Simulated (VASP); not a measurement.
Output of a VASP run:

File OSZICAR:
```
       N       E                     dE             d eps       ncg     rms          rms(c)
DAV:   1     0.612092098484E+03    0.61209E+03   -0.24246E+04  1344   0.112E+03
DAV:   2     0.224177745324E+02   -0.58967E+03   -0.56792E+03  1344   0.349E+02
DAV:   3    -0.669256956628E+02   -0.89343E+02   -0.85477E+02  2008   0.135E+02
DAV:   4    -0.727202334778E+02   -0.57945E+01   -0.57147E+01  1928   0.378E+01
DAV:   5    -0.728817678911E+02   -0.16153E+00   -0.16103E+00  1912   0.669E+00    0.405E+01
DAV:   6    -0.888819343804E+02   -0.16000E+02   -0.23455E+02  2128   0.128E+02    0.488E+01
DAV:   7    -0.658877075916E+02    0.22994E+02   -0.11063E+02  2072   0.134E+02    0.162E+01
DAV:   8    -0.682683538891E+02   -0.23806E+01   -0.22694E+01  2080   0.306E+01    0.136E+01
DAV:   9    -0.683364385556E+02   -0.68085E-01   -0.11077E+01  2216   0.411E+01    0.143E+01
DAV:  10    -0.669711587201E+02    0.13653E+01   -0.41132E+00  2224   0.216E+01    0.304E+00
DAV:  11    -0.669877571048E+02   -0.16598E-01   -0.36269E-01  2048   0.483E+00    0.260E+00
DAV:  12    -0.669656001259E+02    0.22157E-01   -0.13609E-01  2136   0.458E+00    0.158E+00
DAV:  13    -0.669627077105E+02    0.28924E-02   -0.64587E-02  2136   0.242E+00    0.540E-01
DAV:  14    -0.669644679763E+02   -0.17603E-02   -0.19166E-02  2088   0.189E+00    0.638E-01
DAV:  15    -0.669616838785E+02    0.27841E-02   -0.80531E-03  2088   0.136E+00    0.246E-01
DAV:  16    -0.669612998108E+02    0.38407E-03   -0.19770E-03  2112   0.293E-01    0.608E-02
DAV:  17    -0.669613052753E+02   -0.54645E-05   -0.15932E-04  1912   0.107E-01    0.278E-02
DAV:  18    -0.669613039684E+02    0.13068E-05   -0.22673E-05  1992   0.475E-02    0.138E-02
DAV:  19    -0.669613041594E+02   -0.19093E-06   -0.37638E-06  1376   0.254E-02
   1 F= -.66961304E+02 E0= -.66961304E+02  d E =-.210836E-10
```

File OUTCAR:
```
------------------------ aborting loop because EDIFF is reached ----------------------------------------
  FORCE on cell =-STRESS in cart. coord.  units (eV):
  Direction    XX          YY          ZZ          XY          YZ          ZX
  --------------------------------------------------------------------------------------
  Total        3.4941623      3.6135108      4.4139077      0.6129913     -0.1468071      0.2078241
  in kB       35.6155669     36.8320709     44.9904182      6.2481448     -1.4963863      2.1183251
  external PRESSURE =      39.1460187 kB  Pullay stress =       0.0000000 kB
  volume of cell :      157.19
      direct lattice vectors                 reciprocal lattice vectors
     5.396820000  0.000000000  0.000000000     0.185294303  0.000000000  0.000000000
     0.000000000  5.396820000  0.000000000     0.000000000  0.185294303  0.000000000
     0.000000000  0.000000000  5.396820000     0.000000000  0.000000000  0.185294303
  FREE ENERGIE OF THE ION-ELECTRON SYSTEM (eV)
  ---------------------------------------------------
  free  energy   TOTEN  =       -66.9613041594 eV

  energy  without entropy=      -66.9613041593  energy(sigma->0) =      -66.96130416
```
(Selected blocks of OUTCAR.)

### POSCAR
```
FeS2
1
    5.3968200000     0.0000000000     0.0000000000
    0.0000000000     5.3968200000     0.0000000000
    0.0000000000     0.0000000000     5.3968200000
Fe S
4 8
Direct
  0.0027750000   0.4934750000   0.5032420000
  0.5066120000   0.5045830000  -0.0080930000
  0.4955480000   0.0022030000   0.5041330000
  0.0036000000   0.0027730000   0.0109960000
  0.3828070000   0.1187280000   0.8956630000
  0.6169170000   0.8791490000   0.1068070000
  0.1222740000   0.8921490000   0.3745750000
  0.8768670000   0.1110350000   0.6213230000
  0.8860120000   0.3800940000   0.1082390000
  0.1048610000   0.6170150000   0.8832380000
  0.6099030000   0.6079630000   0.6234570000
  0.3918240000   0.3908350000   0.3764210000
```

Question: Reconstruct the remaining input files.

Answer: Several could match; the one computed here: the input of the run itself, revPBE GGA, plane waves, VASP's PBE PAW potentials (set 64).

INCAR:
```
! general
SYSTEM   =  FeS2
PREC     =  Accurate
ENCUT    =  300
LREAL    =  .False.
LASPH    =  .True.

! electronic loop
EDIFF    =  1E-6
NELM     =  100
ALGO     =  Normal
LMAXMIX  =  4

! smearing
ISMEAR   =  -1
SIGMA    =  0.02

! functional
GGA      =  RE

! ions
ISIF     =  2

! output
LWAVE    =  .False.
LCHARG   =  .False.
```

**KPOINTS**
```
K-points
0
G
3 3 3
0.5 0.5 0.5
```

POTCAR, in this order: Fe S (PBE.64 set). Program: vasp_std.

At this cut-off the stress carries a Pulay error, which pulls relaxed volumes low.

The structure comes from a computed database's FeS2 entry; how it stands against other phases isn't given here. The cell was not relaxed at this level, atoms are displaced from their ideal sites. The run is not spin-polarised, so no magnetic state was tried.
